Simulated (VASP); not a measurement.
Here is the system:

```xyz
4
Lattice="1.2337 -2.1368 0.0000 1.2337 2.1368 0.0000 0.0000 0.0000 7.9271" Properties=species:S:1:pos:R:3 pbc="T T T"
C      1.2337    -2.1368     1.9818
C      1.2337     2.1368     5.9454
C      1.2337     0.7123     1.9818
C      1.2337    -0.7123     5.9454
```

Calculation: PBE GGA, VASP's PBE PAW potentials (set 64) (plane waves; VASP). Run with 600 eV cut-off, 10×10×4 Γ-centred mesh, Gaussian smearing of 0.050 eV, potentials C.

Energy and stress use the plane-wave basis of the starting cell. Without a dispersion term in the relaxation, distances and binding between the weakly bound layers, chains or molecules are unreliable, and so is what depends on them.

Q: The ions, cell shape and volume at an external pressure of 5.0 GPa are relaxed. Which structure does the run end with?

A: 
```xyz
4
Lattice="1.2279 -2.1268 0.0000 1.2279 2.1268 0.0000 0.0000 0.0000 6.5112" Properties=species:S:1:pos:R:3 pbc="T T T"
C      1.2279    -2.1268     1.6278
C      1.2279     2.1268     4.8834
C      1.2279     0.7089     1.6278
C      1.2279    -0.7089     4.8834
```
Space group P6_3/mmc (194), at a tolerance of 0.03 Å.

Q: How do energy and volume change from the first to the last step?

A: The energy (σ→0) changes by +19.7 meV/atom and the volume by -18.6 %, in 10 ionic steps.

The compound is C in the graphite structure. This run relaxes it under an external pressure of 5 GPa. Symmetry was kept, so distortions that lower it aren't found.
